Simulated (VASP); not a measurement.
## Initial- and final-state core-level shifts of TaAu4

Which atoms of TaAu4 bind their core electrons more tightly, and does the hole change the order?

Calculated with VASP 6.6.1; PBEsol; plane waves and PAW (Au, Ta_pv), in the first sound run; inputs show where later runs differ.

Report form: the programs' logs are mostly left out.

## (1) The starting structure

The cell holds 20 atoms: 16 Au and 4 Ta. Cell: a = 6.620 Å, b = 5.733 Å, c = 23.362 Å, α = 90.0°, β = 90.0°, γ = 54.7°. It derives from Ta. Overlayer: added Au, how two layers, both faces. Regions: layer 1, 4 atoms (4 Au); layer 2, 4 atoms (4 Au); layer 3, 4 atoms (4 Ta); other layers, 8 atoms (8 Au). Vacuum lies along c.

## (2) Relaxation

The free atoms are relaxed first inside the given cell, which is kept (ISIF = 0), since local probes depend on the positions.

Input file INCAR:

```
SYSTEM = TaAu4
PREC = Normal
ENCUT = 330
EDIFF = 1E-05
NELM = 100
ISMEAR = 0
SIGMA = 0.1
LREAL = Auto
ALGO = Fast
GGA = PS
NBANDS = 136
LASPH = .TRUE.
LWAVE = .FALSE.
LCHARG = .FALSE.
KPAR = 2
NCORE = 4
IBRION = 2
NSW = 50
ISIF = 0
EDIFFG = -0.05
```

Input file POSCAR:

```
TaAu4
1.0
    6.6200000000      0.0000000000      0.0000000000
    3.3100000000      4.6810468915      0.0000000000
    0.0000000000      0.0000000000     23.3620937829
Au Ta
16 4
Selective dynamics
Direct
    0.0000000000      0.0000000000      0.7003693220  T T T
    0.5000000000      0.0000000000      0.7003693220  T T T
    0.0000000000      0.5000000000      0.7003693220  T T T
    0.5000000000      0.5000000000      0.7003693220  T T T
    0.7500000000      0.5000000000      0.6001846610  T T T
    0.2500000000      0.5000000000      0.6001846610  T T T
    0.7500000000      0.0000000000      0.6001846610  T T T
    0.2500000000      0.0000000000      0.6001846610  T T T
    0.7500000000      0.5000000000      0.3998153390  T T T
    0.2500000000      0.5000000000      0.3998153390  T T T
    0.7500000000      0.0000000000      0.3998153390  T T T
    0.2500000000      0.0000000000      0.3998153390  T T T
    0.0000000000      0.0000000000      0.2996306780  T T T
    0.5000000000      0.0000000000      0.2996306780  T T T
    0.0000000000      0.5000000000      0.2996306780  T T T
    0.5000000000      0.5000000000      0.2996306780  T T T
    0.0000000000      0.0000000000      0.5000000000  F F F
    0.5000000000      0.0000000000      0.5000000000  F F F
    0.0000000000      0.5000000000      0.5000000000  F F F
    0.5000000000      0.5000000000      0.5000000000  F F F
```

Input file KPOINTS:

```
Automatic mesh
0
Gamma
4 4 1
0 0 0
```

PAW data sets: Au and Ta_pv (PBE family, release 64).

The run is started by

```sh
$ mpirun -np 8 vasp_std
```

The job ended after 6.3 min (8 MPI ranks of AMD EPYC 7R43, shared host; peak memory 1.6 GiB).

The PAW data sets were made with PBE, which is usual practice but a small mismatch for other functionals. The run keeps the 8 symmetry operations of its start, so it cannot find a distortion of lower symmetry.

Relaxation path:

| step | energy less that of the first step (eV) | largest force (eV/Å) |
| --- | --- | --- |
| 1 | 0.0000 | 0.5220 |
| 2 | -0.1107 | 0.3642 |
| 3 | -0.2733 | 0.3576 |
| 4 | -0.2790 | 0.3764 |
| 5 | -0.3782 | 0.2954 |
| 6 | -0.4797 | 0.1483 |
| 7 | -0.4370 | 0.2491 |
| 8 | -0.5051 | 0.0566 |
| 9 | -0.5055 | 0.0494 |

The atoms that moved most (Å):

| atom | dx | dy | dz | length |
| --- | --- | --- | --- | --- |
| Au16 | 0.000 | 0.000 | 0.206 | 0.206 |
| Au15 | 0.000 | 0.000 | 0.206 | 0.206 |
| Au14 | 0.000 | 0.000 | 0.206 | 0.206 |
| Au13 | 0.000 | 0.000 | 0.206 | 0.206 |
| Au1 | 0.000 | 0.000 | -0.206 | 0.206 |
| Au2 | 0.000 | 0.000 | -0.206 | 0.206 |
| Au3 | 0.000 | 0.000 | -0.206 | 0.206 |
| Au4 | 0.000 | 0.000 | -0.206 | 0.206 |

The relaxed structure:

```xyz
20
Lattice="6.6200 0.0000 0.0000 3.3100 4.6810 0.0000 0.0000 0.0000 23.3621" Properties=species:S:1:pos:R:3
Au    0.0000    0.0000   16.1561
Au    3.3100    0.0000   16.1561
Au    1.6550    2.3405   16.1561
Au    4.9650    2.3405   16.1561
Au    6.6200    2.3405   13.8734
Au    3.3100    2.3405   13.8734
Au    4.9650    0.0000   13.8734
Au    1.6550    0.0000   13.8734
Au    6.6200    2.3405    9.4887
Au    3.3100    2.3405    9.4887
Au    4.9650    0.0000    9.4887
Au    1.6550    0.0000    9.4887
Au    0.0000    0.0000    7.2059
Au    3.3100    0.0000    7.2059
Au    1.6550    2.3405    7.2059
Au    4.9650    2.3405    7.2059
Ta    0.0000    0.0000   11.6810
Ta    3.3100    0.0000   11.6810
Ta    1.6550    2.3405   11.6810
Ta    4.9650    2.3405   11.6810
```

This step gave:

```yaml
free_energy_toten: -108.7630 eV
energy_at_zero_smearing: -108.7171 eV
fermi_energy: 1.618 eV
```

The forces on the free atoms are under 0.05 eV/Å.

## (3) Initial state

The cell without a hole gives, with ICORELEVEL = 1, the Kohn-Sham core levels of the initial state.

Input file INCAR:

```
SYSTEM = TaAu4
PREC = Normal
ENCUT = 330
EDIFF = 1E-05
NELM = 120
ISMEAR = 0
SIGMA = 0.1
LREAL = Auto
ALGO = Fast
GGA = PS
NBANDS = 136
LASPH = .TRUE.
LORBIT = 11
LWAVE = .FALSE.
LCHARG = .FALSE.
KPAR = 2
NCORE = 4
ICORELEVEL = 1
ISIF = 0
LVHAR = .TRUE.
```

Input file POSCAR:

```
TaAu4
1.0
    6.6200000000      0.0000000000      0.0000000000
    3.3100000000      4.6810468915      0.0000000000
    0.0000000000      0.0000000000     23.3620937829
Au Ta
16 4
Direct
    0.0000000000      0.0000000000      0.6915538349
    0.5000000000      0.0000000000      0.6915538349
    0.0000000000      0.5000000000      0.6915538349
    0.5000000000      0.5000000000      0.6915538349
    0.7500000000      0.5000000000      0.5938434345
    0.2500000000      0.5000000000      0.5938434345
    0.7500000000      0.0000000000      0.5938434345
    0.2500000000      0.0000000000      0.5938434345
    0.7500000000      0.5000000000      0.4061565655
    0.2500000000      0.5000000000      0.4061565655
    0.7500000000      0.0000000000      0.4061565655
    0.2500000000      0.0000000000      0.4061565655
    0.0000000000      0.0000000000      0.3084461651
    0.5000000000      0.0000000000      0.3084461651
    0.0000000000      0.5000000000      0.3084461651
    0.5000000000      0.5000000000      0.3084461651
    0.0000000000      0.0000000000      0.5000000000
    0.5000000000      0.0000000000      0.5000000000
    0.0000000000      0.5000000000      0.5000000000
    0.5000000000      0.5000000000      0.5000000000
```

KPOINTS is that of step 2.

The run is started by

```sh
$ mpirun -np 8 vasp_std
```

Elapsed: 68 s, on 8 MPI ranks; peak memory 1.6 GiB.

These are scalar-relativistic Kohn-Sham levels of the ground state, with no core hole, so they are not binding energies.

Numbers from this step:

```yaml
free_energy_toten: -108.7629 eV
fermi_energy: 1.619 eV
```

The two shallowest core shells; atoms whose shallowest level rounds to another's at 0.01 eV are left out. Core levels, by row:

| atom | shell | level below the Fermi level (eV) |
| --- | --- | --- |
| Au1 | 4f | 78.28 |
| Au1 | 5p | 56.53 |
| Au5 | 4f | 79.29 |
| Au5 | 5p | 57.51 |
| Ta17 | 5s | 68.21 |
| Ta17 | 4f | 20.07 |

## (4) Core hole, atom Au4

This step: final-state core hole with the electron kept at the Fermi level, PBEsol; plane waves and PAW (Au, Au, Ta_pv) (VASP 6.6.1).

A core electron of Au4 (4f) is moved to the Fermi level; this atom comes first in POSCAR as a species of its own.

Changes to INCAR since step 3:

```diff
@@ -12,3 +12,2 @@
 LASPH = .TRUE.
-LORBIT = 11
 LWAVE = .FALSE.
@@ -17,4 +16,7 @@
 NCORE = 4
-ICORELEVEL = 1
+ICORELEVEL = 2
+CLNT = 1
+CLN = 4
+CLL = 3
+CLZ = 1
 ISIF = 0
-LVHAR = .TRUE.
```

Changes to POSCAR since step 3:

```diff
@@ -5,5 +5,6 @@
     0.0000000000      0.0000000000     23.3620937829
-Au Ta
-16 4
+Au Au Ta
+1 15 4
 Direct
+    0.5000000000      0.5000000000      0.6915538349
     0.0000000000      0.0000000000      0.6915538349
@@ -11,3 +12,2 @@
     0.0000000000      0.5000000000      0.6915538349
-    0.5000000000      0.5000000000      0.6915538349
     0.7500000000      0.5000000000      0.5938434345
```

KPOINTS is that of step 3.

Potentials, in the order of the species: Au, Au and Ta_pv (PBE family, release 64).

The run is started by

```sh
$ mpirun -np 8 vasp_std
```

The job ended after 83 s (8 MPI ranks; peak memory 1.5 GiB).

This run has no spin polarisation.

This step gave:

| Item | Value |
| --- | --- |
| free energy (TOTEN) | -253.6099 eV |
| energy at zero smearing | -253.5723 eV |
| Fermi energy | 1.676 eV |

This is the reference for holes on Au.

## (5) Core hole, atom Au3

The same hole on the next atom.

INCAR is that of step 4.

Changes to POSCAR since step 4:

```diff
@@ -8,6 +8,6 @@
 Direct
-    0.5000000000      0.5000000000      0.6915538349
+    0.0000000000      0.5000000000      0.6915538349
     0.0000000000      0.0000000000      0.6915538349
     0.5000000000      0.0000000000      0.6915538349
-    0.0000000000      0.5000000000      0.6915538349
+    0.5000000000      0.5000000000      0.6915538349
     0.7500000000      0.5000000000      0.5938434345
```

KPOINTS is that of step 4.

The run is started by

```sh
$ mpirun -np 8 vasp_std
```

Elapsed: 82 s, on 8 MPI ranks; peak memory 1.5 GiB.

Against the hole on Au4 the energy differs by +0.00 eV.

## (6) Core hole, atom Au5

INCAR is that of step 5.

Changes to POSCAR since step 5:

```diff
@@ -8,7 +8,7 @@
 Direct
-    0.0000000000      0.5000000000      0.6915538349
+    0.7500000000      0.5000000000      0.5938434345
     0.0000000000      0.0000000000      0.6915538349
     0.5000000000      0.0000000000      0.6915538349
+    0.0000000000      0.5000000000      0.6915538349
     0.5000000000      0.5000000000      0.6915538349
-    0.7500000000      0.5000000000      0.5938434345
     0.2500000000      0.5000000000      0.5938434345
```

KPOINTS is that of step 5.

The run is started by

```sh
$ mpirun -np 8 vasp_std
```

It took 75 s on 8 MPI ranks; peak memory 1.5 GiB; 9.9 min of CPU time.

Against the hole on Au4 the energy differs by +0.78 eV.

## (7) Summary

This step: core-level shifts, PBEsol; plane waves and PAW (VASP 6.6.1).

No new run; the numbers come from the runs before.

A positive shift is a higher binding energy. Cost is wall time times ranks on a shared host. Core-level shifts:

| atom | region | shell | Kohn-Sham level below the Fermi level (eV) | initial-state shift (eV) | final-state shift (eV) | shifts are from | cost (core minutes) |
| --- | --- | --- | --- | --- | --- | --- | --- |
| Au4 | layer 1 | 4f | 78.28 | 0 | 0 | Au4 | 11.07 |
| Au3 | layer 1 | 4f | 78.28 | 0 | 9.00e-8 | Au4 | 10.93 |
| Au5 | layer 2 | 4f | 79.29 | 1.017 | 0.7752 | Au4 | 10 |

## (8) Summary of results

```
Au5 4f (layer 2), from Au4 : initial state +1.02 eV, final state +0.78 eV
```

What this shows: Against Au4, Au5 is shifted by +1.02 eV in the initial state and by +0.78 eV with the hole (energies extrapolated to zero smearing). Au3 has the level of the reference atom in both states, as equivalent sites do. Only these atoms were given a hole, so other sites aren't ranked. The difference of the two pictures holds the screening of the hole, but also the cell's limits: holes repeat 5.7 Å apart, and the electron from the core stays in the cell. Cell size, mesh and smearing weren't varied between the hole runs, and no dipole correction was applied to the slab. The other core electrons are frozen, spin-orbit splitting and multiplets are absent, and only shifts between atoms of one element are meaningful. Not tabulated here, as repeats of values shown or as unfit to read for their mesh, reference level or band range: core levels (core hole).

[Lines on the potential files, build, host, timing and source positions are cut from VASP's logs without a mark.]

[Logs are printed without paths, hosts, clocks, repeated set-up lines and the standing remarks that a program may print on its own settings, such as how far it seeks lower states.]

[Hosts, paths, dates, database ids (printed as entryN), source tags and the programs' standing remarks are cut or masked in the printed files.]
